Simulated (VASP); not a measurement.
# TePPb (P1) in VASP: a series of runs

Runs on TePPb. Level: PBE. Tasks: single point.

Program: VASP 6.6.1. These are calculated values, not measurements. Logs are shortened: lines on timing, memory, paths and dates and some standing lists are left out, and cuts for length are marked.

### Step 1. The structure

The typed cell holds 6 atoms: a = 4.191 Å, b = 4.191 Å, c = 9.192 Å, α = 76.82°, β = 76.82°, γ = 90.00°.

The cell was built by a generator and needn't be a form met in nature.

### Step 2. Single point, PBE

Input file INCAR:

```
SYSTEM = TePPb
ALGO = Normal
EDIFF = 1E-6
ENCUT = 520
GGA = PE
ISIF = 2
ISMEAR = -1
LASPH = .TRUE.
LCHARG = .FALSE.
LREAL = .FALSE.
LWAVE = .FALSE.
NBANDS = 34
NELM = 80
PREC = Accurate
SIGMA = 0.05
```

Input file KPOINTS:

```
k-points
0
G
  4 4 2
  0 0 0
```

Input file POSCAR:

```
TePPb
1.0
    0.0000000000      4.1907310000      0.0000001200
    4.1907310000      0.0000000000      0.0000001200
    2.0953657500      2.0953657500     -8.7013888800
P Te Pb
2 2 2
Direct
    0.4999338167      0.0051623795      0.0017180086
   -0.0032599124      0.4954993732      0.0011264936
    0.3096529846      0.3078669000      0.3816525293
    0.6890935120      0.6910251559      0.6200509183
    0.1150934833      0.1155996002      0.7697387302
    0.8861755676      0.8849836514      0.2287870638
```

Potentials or basis: VASP PAW PBE potentials, release 64 (P, Te, Pb_d).

Command:

```sh
> cat potpaw_PBE.64/P/POTCAR potpaw_PBE.64/Te/POTCAR potpaw_PBE.64/Pb_d/POTCAR > POTCAR
> mpirun -np 1 vasp_std > vasp.out
```

OUTCAR:

```text
SYSTEM = TePPb
   EDIFF = 1E-6
   ENCUT = 520
   GGA = PE
   ISIF = 2
   ISMEAR = -1
   LASPH = .TRUE.
   LREAL = .FALSE.
   NELM = 80
   PREC = Accurate

 ion  position               nearest neighbor table
   1  0.500  0.005  0.002-   6 2.88   6 2.88   5 2.91   5 2.91   2 2.92   2 2.94
   2  0.997  0.495  0.001-   6 2.87   5 2.89   6 2.89   5 2.92   1 2.92   1 2.94
   3  0.310  0.308  0.382-   6 3.25   6 3.25   6 3.25   6 3.25   5 3.38   4 3.61   4 3.61   4 3.62
                             4 3.63
   4  0.689  0.691  0.620-   5 3.23   5 3.24   5 3.24   5 3.24   6 3.40   3 3.61   3 3.61   3 3.62
                             3 3.63
   5  0.115  0.116  0.770-   2 2.89   1 2.91   1 2.91   2 2.92   4 3.23   4 3.24   4 3.24   4 3.24
                             3 3.38   6 3.99
   6  0.886  0.885  0.229-   2 2.87   1 2.88   1 2.88   2 2.89   3 3.25   3 3.25   3 3.25   3 3.25
                             4 3.40   5 3.99

  LATTYP: Found a body centered tetragonal cell.
 ALAT       =     4.1907310000
 C/A-ratio  =     4.1526831476

  Lattice vectors:

 A1 = (  -2.0953657500,   2.0953652500,   8.7013890000)
 A2 = (   2.0953652500,  -2.0953657500,   8.7013890000)
 A3 = (   2.0953657500,   2.0953657500,  -8.7013888800)

Analysis of symmetry for initial positions (statically):
=====================================================================
 Subroutine PRICEL returns:
 Original cell was already a primitive cell.

 Routine SETGRP: Setting up the symmetry group for a
 body centered tetragonal supercell.

 Subroutine GETGRP returns: Found  1 space group operations
 (whereof  1 operations were pure point group operations)
 out of a pool of 16 trial point group operations.

The static configuration has the point symmetry C_1 .

Analysis of symmetry for dynamics (positions and initial velocities):
=====================================================================
 Subroutine PRICEL returns:
 Original cell was already a primitive cell.

 Routine SETGRP: Setting up the symmetry group for a
 body centered tetragonal supercell.

 Subroutine GETGRP returns: Found  1 space group operations
 (whereof  1 operations were pure point group operations)
 out of a pool of 16 trial point group operations.

The dynamic configuration has the point symmetry C_1 .

[... 121 lines left out ...]
   ENCUT  =  520.0 eV  38.22 Ry    6.18 a.u.   7.79  7.79 17.09*2*pi/ulx,y,z
   NELM   =     80;   NELMIN=  2; NELMDL= -5     # of ELM steps
   EDIFF  = 0.1E-05   stopping-criterion for ELM
   LREAL  =      F    real-space projection
   EDIFFG = 0.1E-04   stopping-criterion for IOM
   NSW    =      0    number of steps for IOM
   IBRION =     -1    ionic relax: 0-MD 1-quasi-New 2-CG
   NFREE  =      0    steps in history (QN), initial steepest desc. (CG)
   ISIF   =      2    stress and relaxation
   ISYM   =      2    0-nonsym 1-usesym 2-fastsym
   POTIM  = 0.5000    time-step for ionic-motion
   TEBEG  =    0.0;   TEEND  =   0.0 temperature during run
   PSTRESS=    0.0 pullay stress
   NELECT =      50.0000    total number of electrons
   NUPDOWN=      -1.0000    fix difference up-down
   EMIN   =  10.00;   EMAX   =-10.00  energy-range for DOS
   EFERMI =   0.00;   METHOD = LEGACY
   ISMEAR =    -1;   SIGMA  =   0.05  broadening in eV -4-tet -1-fermi 0-gaus
   EFERMI_NEDOS =   21; number of points for ismear=-14 and -15
   IALGO  =     38    algorithm
   IMIX   =      4    mixing-type and parameters
     AMIX     =   0.40;   BMIX     =  1.00
     AMIX_MAG =   1.60;   BMIX_MAG =  1.00
  volume/ion in A,a.u.               =      25.47       171.88
  Fermi-wavevector in a.u.,A,eV,Ry     =   1.128086  2.131773 17.314468  1.272577
  Thomas-Fermi vector in A             =   2.264774
   LORBIT       =      0    0 simple, 1 ext, 2 COOP (PROOUT), +10 PAW based schemes
   GGA     = PE    functional components
   LHFCALC =     F    Hartree Fock is set to
   AEXX    =    0.0000 exact exchange contribution
   IVDW    =     0    specifies the selected vdW correction
   LEPSILON=     F    determine dielectric tensor
   LRPA    =     F    only Hartree local field effects (RPA)
 non-spin polarized calculation
  energy-cutoff  :      520.00
  volume of cell :      152.82
 maximum number of plane-waves:      4144
   NGX = 15   NGY = 15   NGZ = 35

 number of electron      49.9999997 magnetization

 Free energy of the ion-electron system (eV)
  ---------------------------------------------------
  ext. energy  EPLUGINS =         0.00000000
  ---------------------------------------------------
  free energy    TOTEN  =       -21.76194706 eV

  energy without entropy =      -21.70429659  energy(sigma->0) =      -21.73312183

 E-fermi :   6.9134     XC(G=0): -10.1693

 val. band max:        6.9106777224   @ k =   0.2500   0.0000   0.0000
 cond. band min:       6.9152306048   @ k =   0.0000   0.0000   0.5000
 fundamental gap:      0.0045528824
 Fermi energy:         6.9134019919

 k-point     1 :       0.0000    0.0000    0.0000
  band No.  band energies     occupation
      1      -9.6925      2.00000
      2      -9.6862      2.00000
      3      -9.6725      2.00000
      4      -9.6649      2.00000
      5      -9.6626      2.00000
      6      -9.6386      2.00000
[... 729 lines left out ...]
     33      12.5233      0.00000
     34      12.7017      0.00000

------------------------ aborting loop because EDIFF is reached ----------------------------------------

  FORCE on cell =-STRESS in cart. coord.  units (eV):
  Direction    XX          YY          ZZ          XY          YZ          ZX
  --------------------------------------------------------------------------------------
  -------------------------------------------------------------------------------------
  Total       -0.7382695     -0.7347178     11.3021948     -0.1439437     -0.1629153     -0.2570758
  in kB       -7.7402917     -7.7030549    118.4964168     -1.5091594     -1.7080645     -2.6952781
  external PRESSURE =      34.3510234 kB  Pullay stress =       0.0000000 kB

 VOLUME and BASIS-vectors are now :
 -----------------------------------------------------------------------------
  energy-cutoff  :      520.00
  volume of cell :      152.82
      direct lattice vectors                 reciprocal lattice vectors
     0.000000000  4.190731000  0.000000120    -0.000000002  0.238621852  0.057462097
     4.190731000  0.000000000  0.000000120     0.238621852 -0.000000002  0.057462097
     2.095365750  2.095365750 -8.701388880     0.000000003  0.000000003 -0.114924180

 POSITION                                       TOTAL-FORCE (eV/Angst)
 -----------------------------------------------------------------------------------
      0.02523      2.09869     -0.01495         0.102448      0.016050      0.085968
      2.07886      4.17943     -0.00980        -0.017104     -0.034520      0.058416
      2.08989      2.09737     -3.32091         0.036245      0.065734     -0.570202
      4.19513      4.18704     -5.39530        -0.064648     -0.050534      0.583126
      2.09733      2.09521     -6.69780         0.003154      0.025879      0.779928
      4.18812      4.19312     -1.99077        -0.060095     -0.022609     -0.937236
 -----------------------------------------------------------------------------------
    total drift:                               -0.000016     -0.000025     -0.000080

  FREE ENERGIE OF THE ION-ELECTRON SYSTEM (eV)
  ---------------------------------------------------
  free  energy   TOTEN  =       -21.7619470592 eV

  energy  without entropy=      -21.7042965910  energy(sigma->0) =      -21.73312183
```

stdout:

```text
POSCAR found type information on POSCAR P TePb
 POSCAR found :  3 types and       6 ions
 scaLAPACK will be used
 LDA part: xc-table for (Slater+PW92), standard interpolation
 -----------------------------------------------------------------------------
|                                                                             |
|           W    W    AA    RRRRR   N    N  II  N    N   GGGG   !!!           |
|           W    W   A  A   R    R  NN   N  II  NN   N  G    G  !!!           |
|           W    W  A    A  R    R  N N  N  II  N N  N  G       !!!           |
|           W WW W  AAAAAA  RRRRR   N  N N  II  N  N N  G  GGG   !            |
|           WW  WW  A    A  R   R   N   NN  II  N   NN  G    G                |
|           W    W  A    A  R    R  N    N  II  N    N   GGGG   !!!           |
|                                                                             |
|     Your reciprocal lattice and k-lattice belong to different lattice       |
|     classes:                                                                |
|                                                                             |
|        The reciprocal lattice is body-centered tetragonal,                  |
|        whereas your k-lattice is base-centered monoclinic.                  |
|                                                                             |
|     Results are often still useful ...                                      |
|                                                                             |
 -----------------------------------------------------------------------------

 POSCAR, INCAR and KPOINTS ok, starting setup
 FFT: planning ... GRIDC
 FFT: planning ... GRID_SOFT
 FFT: planning ... GRID
 WAVECAR not read
 entering main loop
```

Run time: 1.8 min. Hardware: 1 thread of Intel Xeon Platinum 8488C (Sapphire Rapids), shared host; peak memory 0.3 GiB.

Results:

| Property | Result |
| --- | --- |
| Free energy | -21.7619 eV |
| Pressure | 3.4 GPa |
| Largest force | 0.939 eV/Å |
| Band gap on the k mesh | none (metal or under the smearing width) |

Forces in eV/Å, atoms in the order of the input:
```
P    0.102  0.016  0.086
P   -0.017 -0.035  0.058
Te   0.036  0.066 -0.570
Te  -0.065 -0.051  0.583
Pb   0.003  0.026  0.780
Pb  -0.060 -0.023 -0.937
```

Caveat: the k mesh is coarse (spacing up to 0.39 Å⁻¹), so the values aren't converged.

(Part 1 of 2 ends here.)
